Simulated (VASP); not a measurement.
Method: LDA (Ceperley-Alder, Perdew-Zunger), VASP's LDA PAW potentials (set 64) (plane waves; VASP).

Input for VASP

**INCAR**
```
ISIF=2   # forces and stress, cell fixed
SIGMA=0.2
NELM=100   # most electronic steps
ALGO=Normal   # blocked Davidson
LREAL=.FALSE.   # projection in real space or not
LMAXMIX=4   # l cut-off of mixed one-centre charges
LWAVE=.FALSE.
LCHARG=.FALSE.
PREC=Accurate
SYSTEM=TiTe2
ENCUT=300   # plane-wave cut-off (eV)
ISMEAR=0   # Gaussian
EDIFF=1E-6   # SCF stop (eV)
LASPH=.TRUE.   # aspherical one-centre terms
```

File POSCAR:
```
TiTe2
1
    3.8418010000     0.0000000000     0.0000000000
   -1.9209010000     3.3270980000     0.0000000000
    0.0000000000     0.0000000000     6.7491540000
Ti Te
1 2
Direct
  0.0000000000   0.0000000000   0.0000000000
  0.6666670000   0.3333330000   0.7498300000
  0.3333330000   0.6666670000   0.2501700000
```

### KPOINTS
```
Regular mesh
0
gamma
  10 10 5
0 0 0
```

POTCAR, in this order: Ti_sv Te (LDA.64 set). Program: vasp_std.

Output

OSZICAR:
```
       N       E                     dE             d eps       ncg     rms          rms(c)
DAV:   1     0.125482967075E+03    0.12548E+03   -0.83336E+03  1960   0.942E+02
DAV:   2    -0.107965606631E+02   -0.13628E+03   -0.13481E+03  2216   0.267E+02
DAV:   3    -0.204725858712E+02   -0.96760E+01   -0.94046E+01  2872   0.700E+01
DAV:   4    -0.207013963528E+02   -0.22881E+00   -0.22820E+00  2400   0.110E+01
DAV:   5    -0.207106670967E+02   -0.92707E-02   -0.92693E-02  2888   0.190E+00    0.119E+01
DAV:   6    -0.210336496115E+02   -0.32298E+00   -0.60402E+01  2624   0.450E+01    0.168E+01
DAV:   7    -0.185291716779E+02    0.25045E+01   -0.49832E+01  2640   0.395E+01    0.561E+00
DAV:   8    -0.181846882415E+02    0.34448E+00   -0.20272E+00  2272   0.954E+00    0.203E+00
DAV:   9    -0.182018215781E+02   -0.17133E-01   -0.69236E-01  2568   0.500E+00    0.189E+00
DAV:  10    -0.181747296725E+02    0.27092E-01   -0.69417E-01  2440   0.528E+00    0.998E-01
DAV:  11    -0.181645075241E+02    0.10222E-01   -0.52189E-02  2336   0.152E+00    0.484E-01
DAV:  12    -0.181645527666E+02   -0.45242E-04   -0.70265E-04  2128   0.206E-01    0.329E-01
DAV:  13    -0.181641788940E+02    0.37387E-03   -0.14045E-03  2840   0.215E-01    0.129E-01
DAV:  14    -0.181641513124E+02    0.27582E-04   -0.59950E-05  2144   0.522E-02    0.631E-02
DAV:  15    -0.181641355382E+02    0.15774E-04   -0.37604E-05  2696   0.378E-02    0.497E-02
DAV:  16    -0.181641295226E+02    0.60156E-05   -0.19223E-05  2328   0.285E-02    0.124E-02
DAV:  17    -0.181641281595E+02    0.13631E-05   -0.94414E-06  1968   0.162E-02    0.196E-03
DAV:  18    -0.181641281876E+02   -0.28032E-07   -0.32341E-07   960   0.419E-03
   1 F= -.18164128E+02 E0= -.18150413E+02  d E =-.274299E-01
```

**OUTCAR**
```
------------------------ aborting loop because EDIFF is reached ----------------------------------------
  FORCE on cell =-STRESS in cart. coord.  units (eV):
  Direction    XX          YY          ZZ          XY          YZ          ZX
  --------------------------------------------------------------------------------------
  Total       -3.0358428     -3.0358441     -2.3377434      0.0000005      0.0000000     -0.0000000
  in kB      -56.3819459    -56.3819709    -43.4167819      0.0000085      0.0000000     -0.0000000
  external PRESSURE =     -52.0602329 kB  Pullay stress =       0.0000000 kB
  volume of cell :       86.27
      direct lattice vectors                 reciprocal lattice vectors
     3.841801000  0.000000000  0.000000000     0.260294586  0.150281155  0.000000000
    -1.920901000  3.327098000  0.000000000     0.000000000  0.300562232  0.000000000
     0.000000000  0.000000000  6.749154000     0.000000000  0.000000000  0.148166718
 POSITION                                       TOTAL-FORCE (eV/Angst)
 -----------------------------------------------------------------------------------
      0.00000      0.00000      0.00000         0.000000      0.000000      0.000000
      1.92090      1.10903      5.06072        -0.000000      0.000000      0.251500
     -0.00000      2.21807      1.68844         0.000000      0.000000     -0.251500
 -----------------------------------------------------------------------------------
    total drift:                               -0.000000     -0.000000      0.000000
  FREE ENERGIE OF THE ION-ELECTRON SYSTEM (eV)
  ---------------------------------------------------
  free  energy   TOTEN  =       -18.1641281876 eV

  energy  without entropy=      -18.1366983091  energy(sigma->0) =      -18.15041325
```
(Selected blocks of OUTCAR.)

At this cut-off the stress carries a Pulay error, which pulls relaxed volumes low.

The structure comes from a computed database's TiTe2 entry with its cell scaled, so the stress and forces aren't those of the entry's own cell; how it stands against other phases isn't given here. The cell was not relaxed at this level.
